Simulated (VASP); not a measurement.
All values below come from LDA (Ceperley-Alder, Perdew-Zunger), VASP's LDA PAW potentials (set 64) (plane waves; VASP).

VASP input:

### INCAR
```
SYSTEM = Bi2Se3
PREC = Accurate
ENCUT = 420
EDIFF = 1E-09
NELM = 100
ALGO = Normal
LREAL = Auto
LASPH = .TRUE.
ISMEAR = 0
SIGMA = 0.01
LMAXMIX = 4
LWAVE = .FALSE.
LCHARG = .FALSE.
ISIF = 2
```

### KPOINTS
```
Automatic mesh
0
Gamma
2 5 3
0 0 0
```

### POSCAR
```
Bi2Se3
1
   12.2961880000     0.0000000000     0.0000000000
    0.0000000000     4.1590200000     0.0000000000
    0.0000000000     0.0000000000    11.6676730000
Bi Se
8 12
Direct
  0.8492100000   0.2500000000   0.9621300000
  0.1507900000   0.7500000000   0.0378700000
  0.6507900000   0.7500000000   0.4621300000
  0.3492100000   0.2500000000   0.5378700000
  0.5187900000   0.2500000000   0.1705200000
  0.4812100000   0.7500000000   0.8294800000
  0.9812100000   0.7500000000   0.6705200000
  0.0187900000   0.2500000000   0.3294800000
  0.7118300000   0.2500000000   0.3047600000
  0.2881700000   0.7500000000   0.6952400000
  0.7881700000   0.7500000000   0.8047600000
  0.2118300000   0.2500000000   0.1952400000
  0.3751100000   0.2500000000   0.9479600000
  0.6248900000   0.7500000000   0.0520400000
  0.1248900000   0.7500000000   0.4479600000
  0.8751100000   0.2500000000   0.5520400000
  0.0525000000   0.2500000000   0.8671000000
  0.9475000000   0.7500000000   0.1329000000
  0.4475000000   0.7500000000   0.3671000000
  0.5525000000   0.2500000000   0.6329000000
```

POTCAR, in this order: Bi_d Se (LDA.64 set). Program: vasp_std.

Output

**OUTCAR**
```
 ion  position               nearest neighbor table
   1  0.849  0.250  0.962-  17 2.73  11 2.87  11 2.87  18 3.12  18 3.12
   2  0.151  0.750  0.038-  18 2.73  12 2.87  12 2.87  17 3.12  17 3.12
   3  0.651  0.750  0.462-  19 2.73   9 2.87   9 2.87  20 3.12  20 3.12
   4  0.349  0.250  0.538-  20 2.73  10 2.87  10 2.87  19 3.12  19 3.12
   5  0.519  0.250  0.171-  14 2.82  14 2.82   9 2.84  13 3.14  19 3.22  19 3.22
   6  0.481  0.750  0.829-  13 2.82  13 2.82  10 2.84  14 3.14  20 3.22  20 3.22
   7  0.981  0.750  0.671-  16 2.82  16 2.82  11 2.84  15 3.14  17 3.22  17 3.22
   8  0.019  0.250  0.329-  15 2.82  15 2.82  12 2.84  16 3.14  18 3.22  18 3.22
   9  0.712  0.250  0.305-   5 2.84   3 2.87   3 2.87
  10  0.288  0.750  0.695-   6 2.84   4 2.87   4 2.87
  11  0.788  0.750  0.805-   7 2.84   1 2.87   1 2.87
  12  0.212  0.250  0.195-   8 2.84   2 2.87   2 2.87
  13  0.375  0.250  0.948-   6 2.82   6 2.82   5 3.14
  14  0.625  0.750  0.052-   5 2.82   5 2.82   6 3.14
  15  0.125  0.750  0.448-   8 2.82   8 2.82   7 3.14
  16  0.875  0.250  0.552-   7 2.82   7 2.82   8 3.14
  17  0.053  0.250  0.867-   1 2.73   2 3.12   2 3.12   7 3.22   7 3.22
  18  0.947  0.750  0.133-   2 2.73   1 3.12   1 3.12   8 3.22   8 3.22
  19  0.447  0.750  0.367-   3 2.73   4 3.12   4 3.12   5 3.22   5 3.22
  20  0.553  0.250  0.633-   4 2.73   3 3.12   3 3.12   6 3.22   6 3.22
  LATTYP: Found a simple orthorhombic cell.
 ALAT       =     4.1590200000
 B/A-ratio  =     2.8053899717
 C/A-ratio  =     2.9565109088
 Subroutine PRICEL returns:
 Original cell was already a primitive cell.
 Subroutine GETGRP returns: Found  8 space group operations
The static configuration has the point symmetry S_2 .
 The point group associated with its full space group is D_2h.
The dynamic configuration has the point symmetry S_2 .
 Subroutine INISYM returns: Found  8 space group operations
 Subroutine IBZKPT returns following result:
 Found     12 irreducible k-points:

 Following reciprocal coordinates:
            Coordinates               Weight
  0.000000  0.000000  0.000000      1.000000
  0.500000  0.000000  0.000000      1.000000
  0.000000  0.200000  0.000000      2.000000
...
```

OSZICAR:
```
       N       E                     dE             d eps       ncg     rms          rms(c)
DAV:   1     0.198418747007E+04    0.19842E+04   -0.78915E+04  2824   0.147E+03
DAV:   2     0.204816907855E+03   -0.17794E+04   -0.17243E+04  2936   0.412E+02
DAV:   3    -0.762343084115E+02   -0.28105E+03   -0.26926E+03  3371   0.187E+02
DAV:   4    -0.954047601036E+02   -0.19170E+02   -0.18840E+02  3136   0.486E+01
DAV:   5    -0.964095475462E+02   -0.10048E+01   -0.10006E+01  3808   0.104E+01    0.103E+01
DAV:   6    -0.927886916618E+02    0.36209E+01   -0.72431E+00  3576   0.825E+00    0.603E+00
DAV:   7    -0.927742732280E+02    0.14418E-01   -0.16945E+00  3648   0.269E+00    0.306E+00
DAV:   8    -0.927403492595E+02    0.33924E-01   -0.14984E-01  3488   0.156E+00    0.609E-01
DAV:   9    -0.927353835187E+02    0.49657E-02   -0.20243E-02  3336   0.527E-01    0.202E-01
DAV:  10    -0.927357873009E+02   -0.40378E-03   -0.47093E-03  3672   0.176E-01    0.931E-02
DAV:  11    -0.927358437211E+02   -0.56420E-04   -0.26633E-04  3784   0.535E-02    0.414E-02
DAV:  12    -0.927358662754E+02   -0.22554E-04   -0.65962E-05  3384   0.264E-02    0.107E-02
DAV:  13    -0.927358666669E+02   -0.39155E-06   -0.12410E-05  3568   0.113E-02    0.624E-03
DAV:  14    -0.927358667347E+02   -0.67805E-07   -0.25404E-06  3600   0.461E-03    0.229E-03
DAV:  15    -0.927358668694E+02   -0.13463E-06   -0.25203E-07  3424   0.168E-03    0.130E-03
DAV:  16    -0.927358668797E+02   -0.10303E-07   -0.61807E-08  3120   0.835E-04    0.493E-04
DAV:  17    -0.927358668853E+02   -0.56461E-08   -0.20000E-08  2736   0.409E-04    0.246E-04
DAV:  18    -0.927358668854E+02   -0.54570E-10   -0.18561E-09  2064   0.155E-04
   1 F= -.92735867E+02 E0= -.92735867E+02  d E =-.602626E-67
```

OUTCAR:
```
------------------------ aborting loop because EDIFF is reached ----------------------------------------
  FORCE on cell =-STRESS in cart. coord.  units (eV):
  Direction    XX          YY          ZZ          XY          YZ          ZX
  --------------------------------------------------------------------------------------
  Total      -11.8176514    -12.7423355    -13.7372533      0.0000000      0.0000000      0.0000000
  in kB      -31.7318946    -34.2147890    -36.8862696      0.0000000      0.0000000      0.0000000
  external PRESSURE =     -34.2776511 kB  Pullay stress =       0.0000000 kB
  volume of cell :      596.69
      direct lattice vectors                 reciprocal lattice vectors
    12.296188000  0.000000000  0.000000000     0.081326017  0.000000000  0.000000000
     0.000000000  4.159020000  0.000000000     0.000000000  0.240441258  0.000000000
     0.000000000  0.000000000 11.667673000     0.000000000  0.000000000  0.085706893
 POSITION                                       TOTAL-FORCE (eV/Angst)
 -----------------------------------------------------------------------------------
     10.44205      1.03975     11.22582         0.124206      0.000000     -0.084876
      1.85414      3.11926      0.44185        -0.124206     -0.000000      0.084876
      8.00224      3.11926      5.39198        -0.124206      0.000000     -0.084876
      4.29395      1.03975      6.27569         0.124206      0.000000      0.084876
      6.37914      1.03975      1.98957         0.086723     -0.000000      0.011425
      5.91705      3.11926      9.67810        -0.086723      0.000000     -0.011425
     12.06514      3.11926      7.82341        -0.086723     -0.000000      0.011425
      0.23105      1.03975      3.84426         0.086723     -0.000000     -0.011425
      8.75280      1.03975      3.55584        -0.074509     -0.000000      0.136072
      3.54339      3.11926      8.11183         0.074509     -0.000000     -0.136072
      9.69149      3.11926      9.38968         0.074509     -0.000000      0.136072
      2.60470      1.03975      2.27800        -0.074509     -0.000000     -0.136072
      4.61242      1.03975     11.06049         0.052076     -0.000000      0.017173
      7.68376      3.11926      0.60719        -0.052076     -0.000000     -0.017173
      1.53567      3.11926      5.22665        -0.052076     -0.000000      0.017173
     10.76052      1.03975      6.44102         0.052076     -0.000000     -0.017173
      0.64555      1.03975     10.11704        -0.106496     -0.000000      0.024229
     11.65064      3.11926      1.55063         0.106496     -0.000000     -0.024229
      5.50254      3.11926      4.28320         0.106496     -0.000000      0.024229
      6.79364      1.03975      7.38447        -0.106496      0.000000     -0.024229
 -----------------------------------------------------------------------------------
    total drift:                               -0.000000      0.000000     -0.000000
  FREE ENERGIE OF THE ION-ELECTRON SYSTEM (eV)
  ---------------------------------------------------
  free  energy   TOTEN  =       -92.7358668854 eV

  energy  without entropy=      -92.7358668854  energy(sigma->0) =      -92.73586689
```
(Selected blocks of OUTCAR.)

OUTCAR:
```
 val. band max:        3.8567796707   @ k =   0.5000   0.0000   0.0000

 cond. band min:       4.7911459745   @ k =   0.0000   0.0000   0.3333


 Fermi energy:         3.9779795361

 k-point     1 :       0.0000    0.0000    0.0000
  band No.  band energies     occupation
      1     -18.7712      2.00000
      2     -18.7709      2.00000
      3     -18.7679      2.00000
      4     -18.7677      2.00000
      5     -18.7646      2.00000
      6     -18.7645      2.00000
      7     -18.7629      2.00000
      8     -18.7621      2.00000
      9     -18.7620      2.00000
     10     -18.7617      2.00000
     11     -18.7586      2.00000
     12     -18.7579      2.00000
     13     -18.7490      2.00000
     14     -18.7486      2.00000
     15     -18.7445      2.00000
     16     -18.7444      2.00000
     17     -18.7444      2.00000
     18     -18.7442      2.00000
     19     -18.7402      2.00000
     20     -18.7399      2.00000
     21     -18.7395      2.00000
     22     -18.7386      2.00000
     23     -18.7370      2.00000
     24     -18.7368      2.00000
     25     -18.7367      2.00000
     26     -18.7363      2.00000
     27     -18.7344      2.00000
     28     -18.7339      2.00000
     29     -18.7323      2.00000
     30     -18.7319      2.00000
     31     -18.7304      2.00000
     32     -18.7298      2.00000
     33     -18.7202      2.00000
     34     -18.7199      2.00000
     35     -18.7146      2.00000
     36     -18.7145      2.00000
     37     -18.7145      2.00000
     38     -18.7144      2.00000
     39     -18.7134      2.00000
     40     -18.7133      2.00000
     41      -9.9668      2.00000
     42      -9.6818      2.00000
     43      -9.2933      2.00000
     44      -9.2000      2.00000
     45      -9.1971      2.00000
     46      -8.9187      2.00000
     47      -8.4484      2.00000
     48      -8.1532      2.00000
     49      -8.1489      2.00000
     50      -8.0049      2.00000
     51      -7.9179      2.00000
...
```

Unless said otherwise, spin-orbit coupling is left out, though it shifts the bands of the heavy elements here.

The structure is the orthorhombic Pnma form of Bi2Se3 from a computed database, not the layered rhombohedral phase (R-3m) that Bi2Se3 usually takes, so its band edges don't describe that phase. The band edges are the extremes over the points of the 2×5×3 mesh only, and the true gap may be smaller. The cell was not relaxed at this level. The run is one of a series of settings (EDIFF = 1E-09, ENCUT = 420, KPOINTS 2×5×3 Γ-centred mesh against the base run), some of them coarse on purpose.
